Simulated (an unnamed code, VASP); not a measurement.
## Si2SnH2S (H-SiSi-H chair under honeycomb SnS, AA): VASP beside the unnamed code

Aim: how closely do two programs agree when they are given the same cell, functional and k mesh? Of the first pair: The structure shown is the start of the unnamed-code relaxation below; VASP solves that cell, so the two are compared at the walk's first step.

Program: the unnamed code. Level of theory: plane waves, with VASP 6.6.1 beside it; PBEsol with D3(BJ). Results are calculated unless marked as measured.

### 1. The structure

The cell holds 6 atoms: 2 H, 2 Si, 1 S and 1 Sn. Its edges and angles: a = 3.707 Å, b = 3.706 Å, c = 39.180 Å, α = 90.0°, β = 90.0°, γ = 120.0°. Vacuum lies along c. The height across the vacuum is the one that the program set for its solve, not the one typed.

### 2. The unnamed code: relaxation, PBEsol with D3(BJ)

The unnamed code runs on its default PAW (the set named soft_2) files.

The two programs are compared at the cell with which this relaxation starts, whose forces are those of its first step.

input.yaml reads:

```yaml
crystal:
  lattice:
    - [3.7065, 0.0, 0.0]
    - [-1.85325, 3.2099231591, 0.0]
    - [0.0, 0.0, 25.69]
  atoms:
    - { symbol: H, position: [0.6666666667, 0.3333333333, 0.350330868] }
    - { symbol: Si, position: [0.6666666667, 0.3333333333, 0.4056052939] }
    - { symbol: Si, position: [0.3333333333, 0.6666666667, 0.4344102764] }
    - { symbol: H, position: [0.3333333333, 0.6666666667, 0.4896847022] }
    - { symbol: S, position: [0.6666666667, 0.3333333333, 0.59283768] }
    - { symbol: Sn, position: [0.3333333333, 0.6666666667, 0.649669132] }
  periodic: [true, true, false]
kpoints:
  mp_grid: { grid: [12, 12, 1] }
hamiltonian:
  xc: pbesol
  dispersion: d3bj
scf:
  occupations: { method: fermi_dirac, width: 0.05 }
  convergence: { dr2_threshold: 1.0e-09 }
relax:
  f_tol: 0.004
  max_steps: 90
  cell: {}
output:
  write_potential: true
  write_density: true
  volumetric_format: npy
```

On the command line:

```
$ dft run input.yaml --threads 2 --pin off --max-ram 3072MiB --backend cpu --events-out ev --progress --plain --runs-dir out
```

Numbers of over 12 decimals in the logs are rounded to 6 here.

Output:

```text
Warning: crystal.periodic: the lattice vector that does not repeat stood 0.000° off the slab's normal, 25.690 Å along it as the deck builds it. The run solves the slab on a vector along the normal, 39.180 Å long, with every atom where it was (on the deck's vector they left 18.00 Å outside them, and the widest stretch free of ions among them is 2.65 Å). A fractional position that the run reports is one of the run's ce [...]
Warning: relax.cell: scf.convergence.dr2_threshold = 1e-9 eV is looser than the 1.91732433507e-10 eV advised for a relaxation that steers and ends on the stress (1e-10 eV for each atom of the cell: 6, times the square of relax.cell.stress_2d_tol = 0.05 N/m over 17.7 Å (the atoms' height at the walk's start and 5 Å past either face), 2.826e-2 GPa, over a crystal's default 0.05). What an SCF threshold leaves in a stress goes as its square root, and in the free energy as the threshold itself, and one threshold admits the most on a small cell: [figures from the program's tests cut] Set scf.convergence.dr2_threshold to 1.91732433507e-10 eV or tighter. [rest of the remark cut]
crystal.periodic: the lattice vector that does not repeat stood 0.000° off the slab's normal, 25.690 Å along it as the deck builds it. The run solves the slab on a vector along the normal, 39.180 Å long, with every atom where it was (on the deck's vector they left 18.00 Å outside them, and the widest stretch free of ions among them is 2.65 Å). A fractional position that the run reports is one of the run's cell, which [...]
Engine: dft, x86_64-unknown-linux-gnu
Pseudopotentials: kind: paw
Pseudopotential: H, paw, valence charge 1, recommended cutoff 420 eV (normal), H.paw
Pseudopotential: Si, paw, valence charge 4, recommended cutoff 420 eV (normal), Si.paw
Pseudopotential: S, paw, valence charge 6, recommended cutoff 420 eV (normal), S.paw
Pseudopotential: Sn, paw, valence charge 14, recommended cutoff 420 eV (normal), Sn.paw
Functional definition: PBEsol
  exchange = pbesol_x
  correlation = pbesol_c
[...]
SCF iter   8: F=-8109.966474 eV  HF=-8109.966474 eV  |F-HF|=1.34e-10  |Δ(HF+E_count)|=   1.22e-9  Δρ=9.65e-8  dr2=4.58e-11  ethr=3.33e-12  ⟨swp⟩=10.5  Hψ=2683  notcnv=0
SCF 7 converged in 8 iterations: F = -8109.966474 eV  dr2 = 4.58e-11
relax step   7: F+E_penalty+E_count = -8109.96647381 eV  Δ(F+E_penalty+E_count) = -3.622e-5 eV  max|allowed force component| = 1.449e-3 eV/Å  Δτ_max = 0.0061 Å  P = +0.006 N/m  Ω = 486.061 Å³  energy of the carried Pulay correction = -1.793e-3 eV  fix = [c, alpha, beta]  reactions: c +0.000 N/m  (8 SCF iters, accepted)
Basis set: ecut = 420 eV, 9503 PW (Γ), exchange–correlation on 54×54×540 points (8 copies of the dense FFT grid, shifted against one another)
Initial wavefunctions: pseudopotential atomic-orbital guess (no wavefunctions were taken with the density)
iter 1 solved again at ethr=2.89e-6 eV; its pass at ethr=3.10e-3 eV (dr2=8.68e-4 eV) is discarded
SCF iter   1: F=—  HF=-8109.967373 eV  |F-HF|=—  |Δ(HF+E_count)|=         —  Δρ=6.01e-5  dr2=9.59e-7  ethr=2.89e-6  ⟨swp⟩=4.1  Hψ=4764  notcnv=0
eigensolver tolerance schedule: the retry pair's looser diagonalisation over-reported the residual by 904.28 of it (diagonalisation noise at 5.45 of the residual, at the tolerance the schedule requests for it); recorded, not acted on — ethr = c·dr2/N_el stays at c = 1.0e-1
preconditioner: auto → Resta (q_TF=auto, 1.715 Å⁻¹)  ε∞=1.8  [insulator: Δε(μ)=0.632 eV  Ē_g=8.549 eV  σ=0.050 eV  W_gap=1.00  n_scr=20 (ndim 8)  ℏωp=7.5 eV  f_vac=0.730  D(μ)=0.00/eV (n_scr^D=0)  ε∞_Penn≈1.8  vacuum switching on, ρ_ref=5.3e-3 e/Å³]
SCF iter   2: F=—  HF=-8109.968105 eV  |F-HF|=—  |Δ(HF+E_count)|=   7.32e-4  Δρ=3.02e-5  dr2=2.68e-7  ethr=3.20e-9  ⟨swp⟩=4.1  Hψ=1180  notcnv=0
SCF iter   3: F=—  HF=-8109.968443 eV  |F-HF|=—  |Δ(HF+E_count)|=   3.38e-4  Δρ=7.20e-6  dr2=1.76e-7  ethr=8.93e-10  ⟨swp⟩=3.5  Hψ=909  notcnv=0
SCF iter   4: F=—  HF=-8109.968476 eV  |F-HF|=—  |Δ(HF+E_count)|=   3.25e-5  Δρ=2.78e-6  dr2=8.79e-8  ethr=5.87e-10  ⟨swp⟩=2.8  Hψ=673  notcnv=0
SCF iter   5: F=—  HF=-8109.968482 eV  |F-HF|=—  |Δ(HF+E_count)|=   5.80e-6  Δρ=8.18e-7  dr2=2.97e-9  ethr=2.93e-10  ⟨swp⟩=1.9  Hψ=432  notcnv=0
SCF iter   6: F=-8109.968483 eV  HF=-8109.968483 eV  |F-HF|=7.16e-8  |Δ(HF+E_count)|=   9.63e-7  Δρ=2.32e-7  dr2=3.83e-10  ethr=3.33e-12  ⟨swp⟩=17.9  Hψ=3674  notcnv=0
SCF 8 converged in 6 iterations: F = -8109.968483 eV  dr2 = 3.83e-10
relax step   8: F+E_penalty+E_count = -8109.96848259 eV  Δ(F+E_penalty+E_count) = -2.009e-3 eV  max|allowed force component| = 9.413e-4 eV/Å  Δτ_max = 0.0000 Å  P = +0.022 N/m  Ω = 486.061 Å³  fix = [c, alpha, beta]  reactions: c +0.000 N/m  stress off target by 2.16e-2 N/m on what of the cell is left free  SCF on the basis re-selected at this cell (its energy is not comparable with the rows above)  (6 SCF iters)
basis re-selected at this cell: Δ(F+E_penalty+E_count) = -2.009e-3 eV, ΔP = +0.016 N/m vs the last step (what re-selecting the basis moved, of the pressure what is left beyond the Pulay correction that the steps carried, after the strain that the cell walked since its last selection, with what the two solves' SCF thresholds leave and, on support functions, any second-order correction that the steps lacked; it is no measure of the basis error at this ecutwfc). The dense FFT grid was sized anew with the basis: this SCF ran on 27×27×270 points, the steps before it on 25×25×270, so part of this shift can come from that change (see relax.cell in the input reference). [rest of the remark cut]
WARN: The output density's exchange-correlation potential varies sharply where the density is thin. Do not read a vacuum level from v_tot or v_xc, or from such a field of the output density. On a cell that repeats whose density bears no net charge and no dipole along the vacuum's axis use v_es (v_loc + v_h of the components); under efield.dipole_correction with no amplitude use v_es + v_field, which holds any externa [...]
SCF converged after 6 iterations
Free energy (F): -8109.968483 eV
Harris-Foulkes:  -8109.968483 eV  (|F-HF|=7.16e-8)
Internal energy: -8109.968408 eV  (E = F + TS)
E sigma→0 (E₀):  -8109.968445 eV
Entropy (-TS):   -0.000075 eV (-0.012 meV/atom)
Fermi energy:    -4.176604 eV
--- Per-component energies (eV) ---
  E_band       = -459.556391
  E_kinetic    = 399.021652
  E_local      = -47837.121855  (includes V_loc(G=0)·N_el)
  E_nonlocal   = 54.075402
  E_hartree    = 23793.414488
  E_xc         = -601.159029
  E_vxc        = -298.964073  (∫ρ·V_xc dr)
  E_paw        = -5646.768638  (= ΣΔE_a)
  E_vpaw       = -363.396410  (= ΣTr[D̂ρ^β])
  E_aug_tail   = -0.002327  (compensation charges beyond the density's cutoff)
  E_ewald      = 21728.918018
  E_disp       = -0.756030  (pairwise vdW)
  E_core_change = 0.409910  (= ΣΔE_core)
  E_smearing   = -0.000075  (= −TS)
  E_closure    = 0.000000  (closes the sum)
  Σ components = -8109.968483   (vs F -8109.968483, Δ=0.00e0)
--- Forces (eV/Å), atoms counted from 1 ---
  atom   1  H     -0.00000000    -0.00000000     0.00040198
  atom   2  Si     0.00000000     0.00000000    -0.00063703
  atom   3  Si     0.00000000    -0.00000000     0.00013284
  atom   4  H      0.00000000     0.00000000     0.00093959
  atom   5  S     -0.00000000    -0.00000000    -0.00032228
  atom   6  Sn     0.00000000    -0.00000000    -0.00052564
  max |Σ_I F_I| component: 1.05e-5 eV/Å
--- 2D stress c σ (N/m, compression-positive) ---
        0.021555      -0.000000      -0.000000
        0.000000       0.021555      -0.000000
       -0.000000      -0.000000       0.000000
  P = ½ c Tr σ = 0.0216 N/m
--- Band table (eV; the first three rows and the last of 19) ---
  k-point 0: bands = ["-26.3384", "-26.3384", "-26.2447", "-26.2447", "-26.2444", "-18.6888", "-15.2508", "-11.7139", "-10.4760", "-7.4808", "-6.7330", "-6.7330", "-5.8338", "-4.4644", "-4.4644", "-3.5238", "-2.0085", "-0.8684", "-0.8684", "-0.7343", "-0.5751"]
  k-point 1: bands = ["-26.3398", "-26.3349", "-26.2477", "-26.2451", "-26.2417", "-18.6256", "-15.1690", "-11.6775", "-10.4632", "-7.5947", "-6.9539", "-6.8196", "-5.8636", "-5.0946", "-4.6345", "-3.2113", "-1.6374", "-1.2016", "-0.7890", "-0.6688", "-0.5912"]
  k-point 2: bands = ["-26.3441", "-26.3255", "-26.2541", "-26.2462", "-26.2355", "-18.4434", "-14.9260", "-11.5998", "-10.4524", "-8.0990", "-7.1077", "-7.0399", "-6.3637", "-5.7994", "-5.0137", "-2.8701", "-1.7153", "-1.5700", "-0.6455", "-0.4958", "-0.2528"]
  k-point 18: bands = ["-26.3442", "-26.3062", "-26.2638", "-26.2636", "-26.2091", "-17.2736", "-12.3377", "-12.1073", "-12.0051", "-9.5061", "-8.1762", "-8.1656", "-7.8886", "-7.5656", "-6.2795", "-3.6096", "-1.9428", "-0.8485", "-0.5289", "-0.0991", "0.2283"]
  the weakly bound empty levels are not read free of the cell's end (no_gap_told)
--- Relaxed structure (7 steps of the walk, 7 accepted, 1 SCFs on fresh bases) ---
  F+E_penalty+E_count = -8109.96848259 eV   max|allowed force component| = 9.413e-4 eV/Å   (the final SCF, on the basis selected at the relaxed cell)
  cell:  # Å, volume = 486.0613 Å³
    - [3.784844, 2.8993105860115163e-18, 0]
    - [-1.892422, 3.277771, 0]
    - [0, 0, 39.18000000432]
  atoms:
    - { symbol: H, position: [0.666667, 0.333333, 0.233004] }
    - { symbol: Si, position: [0.666667, 0.333333, 0.271391] }
    - { symbol: Si, position: [0.333333, 0.666667, 0.290564] }
    - { symbol: H, position: [0.333333, 0.666667, 0.328909] }
    - { symbol: S, position: [0.666667, 0.333333, 0.378056] }
    - { symbol: Sn, position: [0.333333, 0.666667, 0.414360] }
```

Wall time 7.3 min (2 threads of AMD EPYC 7R43 (Zen 3), shared host).

### 3. VASP: single point, PBEsol with D3(BJ), start cell, pair 1

The same cell, functional, mesh and smearing now go to VASP, with its own data sets.

Lines of VASP's logs that name or quote its potential files are left out.

INCAR reads:

```
SYSTEM = Si2SnH2S
PREC = Accurate
ENCUT = 400
EDIFF = 1E-06
NELM = 120
ISMEAR = -1
SIGMA = 0.05
LREAL = .FALSE.
ALGO = Normal
GGA = PS
IVDW = 12
NBANDS = 21
LORBIT = 11
LWAVE = .FALSE.
LCHARG = .FALSE.
ISIF = 2
LDIPOL = .TRUE.
IDIPOL = 3
DIPOL = 0.5 0.5 0.319
LVHAR = .TRUE.
LASPH = .TRUE.
GGA_COMPAT = .FALSE.
EFERMI = MIDGAP
NELMDL = -8
KPAR = 2
```

POSCAR reads:

```
Si2SnH2S
1.0
    3.7065000000      0.0000000000      0.0000000000
   -1.8532500000      3.2099230000      0.0000000000
    0.0000000000      0.0000000000     39.1800000000
H Si S Sn
2 2 1 1
Direct
    0.6666666147      0.3333332295      0.2297090352
    0.3333333853      0.6666667705      0.3210821848
    0.6666666147      0.3333332295      0.2659520163
    0.3333333853      0.6666667705      0.2848392037
    0.6666666147      0.3333332295      0.3887187340
    0.3333333853      0.6666667705      0.4259826442
```

KPOINTS reads:

```
Automatic mesh
0
Gamma
12 12 1
0 0 0
```

The projector-augmented-wave data sets are H, Si, S and Sn_d (PBE family, release 64).

On the command line:

```
$ mpirun -np 2 vasp_std
```

Output:

```text
[banner, memory and clock lines left out]
running    2 mpi-ranks, on    1 nodes
 distrk:  each k-point on    1 cores,    2 groups
 distr:  one band on    1 cores,    1 groups

 POSCAR found type information on POSCAR H SiS Sn
 POSCAR found :  4 types and       6 ions
|                                                                             |
|               ----> ADVICE to this user running VASP <----                  |
|                                                                             |
|     You enforced a specific xc type in the INCAR file but a different       |
|     [... a line on the potential file left out ...]
|     I HOPE YOU KNOW WHAT YOU ARE DOING!                                     |
|                                                                             |

 LDA part: xc-table for (Slater+PW92), standard interpolation
 POSCAR, INCAR and KPOINTS ok, starting setup
 FFT: planning ... GRIDC
 FFT: planning ... GRID_SOFT
 FFT: planning ... GRID
 WAVECAR not read
 entering main loop
       N       E                     dE             d eps       ncg     rms          rms(c)
DAV:   1     0.171251213592E+03    0.17125E+03   -0.10229E+04   966   0.855E+02
DAV:   2    -0.726004661390E+01   -0.17851E+03   -0.17342E+03  1110   0.214E+02
DAV:   3    -0.272801718664E+02   -0.20020E+02   -0.19780E+02   995   0.799E+01
DAV:   4    -0.281438861452E+02   -0.86371E+00   -0.85988E+00  1056   0.197E+01
DAV:   5    -0.281682674547E+02   -0.24381E-01   -0.24370E-01  1143   0.316E+00
DAV:   6    -0.281693915088E+02   -0.11241E-02   -0.11240E-02  1253   0.612E-01
DAV:   7    -0.281694007729E+02   -0.92641E-05   -0.92637E-05  1207   0.572E-02
DAV:   8    -0.281694011425E+02   -0.36961E-06   -0.36983E-06  1127   0.953E-03    0.949E+00
DAV:   9    -0.271326491322E+02    0.10368E+01   -0.13568E+00  1193   0.739E+00    0.629E+00
DAV:  10    -0.267844790129E+02    0.34817E+00   -0.94553E-01   923   0.487E+00    0.898E-01
DAV:  11    -0.267810804448E+02    0.33986E-02   -0.10466E-01   999   0.196E+00    0.477E-01
DAV:  12    -0.267763165734E+02    0.47639E-02   -0.13523E-02  1100   0.751E-01    0.264E-01
DAV:  13    -0.267737901123E+02    0.25265E-02   -0.73660E-03  1034   0.562E-01    0.115E-01
DAV:  14    -0.267730600317E+02    0.73008E-03   -0.29773E-03  1000   0.292E-01    0.659E-02
[...]
DAV:  20    -0.267736629627E+02   -0.15828E-03   -0.76613E-06   965   0.137E-02    0.525E-03
DAV:  21    -0.267736970307E+02   -0.34068E-04   -0.49617E-06   822   0.795E-03    0.380E-03
DAV:  22    -0.267737317258E+02   -0.34695E-04   -0.15300E-06   810   0.416E-03    0.165E-03
DAV:  23    -0.267737431972E+02   -0.11471E-04   -0.21192E-07   727   0.226E-03    0.870E-04
DAV:  24    -0.267737685569E+02   -0.25360E-04   -0.12475E-06   689   0.321E-03    0.641E-04
DAV:  25    -0.267737754791E+02   -0.69222E-05   -0.24554E-07   704   0.149E-03    0.365E-04
DAV:  26    -0.267737786006E+02   -0.31215E-05   -0.71368E-08   586   0.890E-04    0.153E-04
DAV:  27    -0.267737795653E+02   -0.96476E-06   -0.13515E-08   614   0.516E-04
   1 F= -.27489421E+02 E0= -.27489258E+02  d E =-.326898E-03
```

Hardware: 2 MPI ranks of Intel Xeon Platinum 8375C at 2.90GHz (Ice Lake), shared host.

(Continued in part 2 of 2.)

[Lines on the potential files, build, host, timing and source positions are cut from VASP's logs without a mark.]

[Logs are printed without paths, hosts, clocks, repeated set-up lines and the standing remarks that a program may print on its own settings, such as how far it seeks lower states.]

[Hosts, paths, dates, database ids (printed as entryN), source tags and the programs' standing remarks are cut or masked in the printed files.]

[VASP runs that did not converge can be left out without a line of their own.]
